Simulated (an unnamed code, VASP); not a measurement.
# Cross-check of InGaSbAs between VASP and the unnamed code, part 2 of 2

Aim: how closely do two programs agree when they are given the same cell, functional and k mesh? The cell is generated by rule, not measured, and may not be a known phase. The cell is taken from a series of runs on this material, whose earlier steps may have relaxed, scaled, displaced or heated it; both programs get it as it stands.

VASP 6.6.1 and the unnamed code.

So far. Step 3 (VASP: single point, PBEsol, pair 1): The run ends at a pressure of -0.02 GPa, with forces up to 0.012 eV/Å.

The structure was built from a prototype and need not be the compound's stable phase.

## (5) VASP: single point, PBEsol, pair 2

Level of this step: PBEsol; plane waves and PAW (In_d, As, Ga_d, Sb) (VASP).

A single point takes one fixed geometry, so differences don't come from the geometry; what else differs is listed under the comparison. This pair takes another cell of the material, with 12 atoms against 8 for the pair before.

Contents of INCAR:

```
SYSTEM = InGaSbAs
PREC = Accurate
ENCUT = 400
EDIFF = 1E-06
NELM = 120
ISMEAR = -1
SIGMA = 0.02
LREAL = .FALSE.
ALGO = Normal
GGA = PS
NBANDS = 66
LORBIT = 11
LWAVE = .FALSE.
LCHARG = .FALSE.
ISIF = 2
LASPH = .TRUE.
GGA_COMPAT = .FALSE.
KPAR = 2
```

Contents of POSCAR:

```
InGaSbAs
1.0
    4.3247005259      0.0000000000      0.0000000000
    0.0000000000      4.3083888861      0.0000000000
    0.0000000000      0.0000000000     18.2803095391
In As Ga Sb
3 3 3 3
Direct
    0.0000000000      0.0000000000      0.0456788613
    0.5000000000      0.5000000000      0.2117610725
    0.0000000000      0.0000000000      0.3775472865
    0.5000000000      0.0000000000      0.1282172422
    0.0000000000      0.5000000000      0.2943061630
    0.5000000000      0.0000000000      0.4609254065
    0.5000000000      0.5000000000      0.5328371034
    0.0000000000      0.0000000000      0.6996659540
    0.5000000000      0.5000000000      0.8669400307
    0.0000000000      0.5000000000      0.6160477053
    0.5000000000      0.0000000000      0.7829379189
    0.0000000000      0.5000000000      0.9494030412
```

Contents of KPOINTS:

```
Automatic mesh
0
Gamma
6 6 2
0 0 0
```

PAW data sets: In_d, As, Ga_d and Sb (PBE family, release 64).

Launch:

```console
mpirun -np 2 vasp_std
```

Numbers of over 12 decimals in the logs are rounded to 6 here.

Log:

```text
[banner, memory and clock lines left out]
running    2 mpi-ranks, on    1 nodes
[...]
[... a notice as in an earlier step ...]

 LDA part: xc-table for (Slater+PW92), standard interpolation
 POSCAR, INCAR and KPOINTS ok, starting setup
[...]
entering main loop
       N       E                     dE             d eps       ncg     rms          rms(c)
DAV:   1     0.962897840489E+03    0.96290E+03   -0.39702E+04  4320   0.167E+03
DAV:   2     0.110564626216E+03   -0.85233E+03   -0.82746E+03  4496   0.478E+02
DAV:   3    -0.399012864195E+02   -0.15047E+03   -0.14463E+03  4886   0.192E+02
DAV:   4    -0.505038390583E+02   -0.10603E+02   -0.10468E+02  5240   0.497E+01
[...]
DAV:  13    -0.497858778297E+02   -0.49315E-05   -0.20990E-05  5632   0.219E-02    0.157E-02
DAV:  14    -0.497858790022E+02   -0.11725E-05   -0.30816E-06  4108   0.112E-02    0.532E-03
DAV:  15    -0.497858793787E+02   -0.37656E-06   -0.69452E-07  2910   0.538E-03
   1 F= -.49785879E+02 E0= -.49785570E+02  d E =-.618523E-03
```

From OUTCAR (step 5):

```text
  Total       -0.0110658     -0.0362807     -0.0330147      0.0000000      0.0000000      0.0000000
  in kB       -0.0520523     -0.1706599     -0.1552973      0.0000000      0.0000000      0.0000000
  external PRESSURE =      -0.1260032 kB  Pullay stress =       0.0000000 kB

 POSITION                                       TOTAL-FORCE (eV/Angst)
 -----------------------------------------------------------------------------------
      0.00000      0.00000      0.83502         0.000000      0.000000     -0.010600
      2.16235      2.15419      3.87106         0.000000      0.000000     -0.003634
      0.00000      0.00000      6.90168         0.000000      0.000000     -0.003686
      2.16235      0.00000      2.34385         0.000000      0.000000      0.004404
      0.00000      2.15419      5.38001         0.000000      0.000000      0.005557
      2.16235      0.00000      8.42586         0.000000      0.000000      0.004127
      2.16235      2.15419      9.74043         0.000000      0.000000     -0.002421
      0.00000      0.00000     12.79011         0.000000      0.000000     -0.007184
      2.16235      2.15419     15.84793         0.000000      0.000000     -0.008041
      0.00000      2.15419     11.26154         0.000000      0.000000      0.006483
      2.16235      0.00000     14.31235         0.000000      0.000000      0.004517
      0.00000      2.15419     17.35538         0.000000      0.000000      0.010478
 -----------------------------------------------------------------------------------
    total drift:                                0.000000      0.000000      0.001425

  FREE ENERGIE OF THE ION-ELECTRON SYSTEM (eV)
  ---------------------------------------------------
  free  energy   TOTEN  =       -49.7858793787 eV

  energy  without entropy=      -49.7852608560  energy(sigma->0) =      -49.78557012

[... 3 further parts left out ...]
[key lines of the parts left out:]
E-fermi :   4.6246
```

The run ends at a pressure of -0.01 GPa, with forces up to 0.011 eV/Å.

## (6) the unnamed code: single point, PBEsol, pair 2

The same cell, functional, mesh and smearing now go to the unnamed code, which takes its cutoff from its data sets.

The cell is taken from a series of runs on this material, whose earlier steps may have relaxed, scaled, displaced or heated it; both programs get it as it stands.

Contents of input.yaml:

```yaml
crystal:
  lattice:
    - [4.3247005259, 0.0, 0.0]
    - [0.0, 4.3083888861, 0.0]
    - [0.0, 0.0, 18.2803095391]
  atoms:
    - { symbol: In, position: [0.0, 0.0, 0.0456788613] }
    - { symbol: As, position: [0.5, 0.0, 0.1282172422] }
    - { symbol: In, position: [0.5, 0.5, 0.2117610725] }
    - { symbol: As, position: [0.0, 0.5, 0.294306163] }
    - { symbol: In, position: [0.0, 0.0, 0.3775472865] }
    - { symbol: As, position: [0.5, 0.0, 0.4609254065] }
    - { symbol: Ga, position: [0.5, 0.5, 0.5328371034] }
    - { symbol: Sb, position: [0.0, 0.5, 0.6160477053] }
    - { symbol: Ga, position: [0.0, 0.0, 0.699665954] }
    - { symbol: Sb, position: [0.5, 0.0, 0.7829379189] }
    - { symbol: Ga, position: [0.5, 0.5, 0.8669400307] }
    - { symbol: Sb, position: [0.0, 0.5, 0.9494030412] }
kpoints:
  mp_grid: { grid: [6, 6, 2] }
  band_path:
    path:
      - [[0.0, 0.0, 0.0], [0.5, 0.0, 0.0], [0.5, 0.5, 0.0], [0.0, 0.5, 0.0], [0.0, 0.0, 0.0], [0.0, 0.0, 0.5], [0.5, 0.0, 0.5], [0.5, 0.5, 0.5], [0.0, 0.5, 0.5], [0.0, 0.0, 0.5]]
      - [[0.5, 0.0, 0.0], [0.5, 0.0, 0.5]]
      - [[0.0, 0.5, 0.0], [0.0, 0.5, 0.5]]
      - [[0.5, 0.5, 0.0], [0.5, 0.5, 0.5]]
    npoints: 10
hamiltonian:
  xc: pbesol
  pseudopotentials: { kind: paw, paw: { folder: "./paw" } }
scf:
  occupations: { method: fermi_dirac, width: 0.02 }
  n_extra_bands: 8
output:
  eigenvalues: true
  write_density: true
  write_potential: true
  elf: true
  volumetric_format: npy
```

Launch:

```console
dft run input.yaml --threads 3 --pin off --max-ram 92160MiB --backend cuda --events-out ev --progress --plain --runs-dir out --devices 1 --max-vram 13GiB
```

Log:

```text
[...]
GPUs: using 1 of 1 available (devices: 1).
[...]
GPU FFT provider: cuFFT
GPU libraries: cuBLAS 13.8.2, cuFFT 12.4.0, cuSOLVER 12.3.4
Crystal: 12 atoms, lattice volume = 340.608 Å³
Basis set: ecut = 420 eV, 6657 PW (Γ)
Bands: 92, of which v1, the nominal top of the filled ones, is band 84 counted from 1 (83 counted from 0)
Symmetry: 4 space group operations
[...]
k-points: 32 of 72
[...]
--- Band table (eV; the first three rows and the last of 32) ---
  k-point 0: bands = [... 80 lower, 6.6274, 7.2221, 7.4694, 7.5249, 7.6819, 8.5679, 8.6253, 8.8593, ... 4 higher]
  k-point 1: bands = [... 80 lower, 6.9661, 7.0027, 7.3632, 7.5745, 8.3807, 8.5188, 8.6195, 8.7436, ... 4 higher]
  k-point 2: bands = [... 80 lower, 6.6211, 6.6719, 6.9362, 7.4112, 8.6453, 8.8807, 9.0337, 9.0916, ... 4 higher]
  k-point 31: bands = [... 80 lower, 4.8896, 4.9316, 4.9354, 4.9668, 9.0984, 9.1628, 9.1934, 9.2529, ... 4 higher]
[key lines of the parts left out:]
SCF converged after 11 iterations
Free energy (F): -61471.392811 eV
Fermi energy:    7.649831 eV
```

It took 32 s on 1 × NVIDIA H100 80GB HBM3 (shared by up to 6 runs) with 3 threads of AMD EPYC 7R13 (Zen 3), shared host; peak memory 1.4 GiB.

## (7) Differences

What differs besides the data sets and the points named for the pairs above, as far as they apply: the data sets hold 168 valence electrons in the unnamed code (on its PAW soft_1 files) and 108 in VASP. Total energies have different zeros and are not compared.

Compared:

| quantity | unnamed code | VASP | difference |
| --- | --- | --- | --- |
| gap on the k mesh (eV) | 0.084 | 0.085 | 0.000 |

A gap on the mesh is an upper bound, since the band edges may lie between its points.

## (8) What came out

* difference in gap on the k mesh (single point, PBEsol, pair 1): -4.1e-4 eV
* difference in gap on the k mesh (single point, PBEsol, pair 2): -3.8e-4 eV

**Reading.** The difference in gap on the k mesh is -4.1e-4 eV (single point, PBEsol, pair 1), within the 0.08 eV picked in this series as the mark of a large difference. The data sets hold unlike numbers of valence electrons (112 in the unnamed code and 72 in VASP and 168 in the unnamed code and 108 in VASP), so part of the differences may come from the potentials. Such differences can come from data sets, numerical settings and the points named under the comparisons, not from the functional's error against experiment.

[Lines on the potential files, build, host, timing and source positions are cut from VASP's logs without a mark.]

[Logs are printed without paths, hosts, clocks, repeated set-up lines and the standing remarks that a program may print on its own settings, such as how far it seeks lower states.]

[Hosts, paths, dates, database ids (printed as entryN), source tags and the programs' standing remarks are cut or masked in the printed files.]

[VASP runs that did not converge can be left out without a line of their own.]
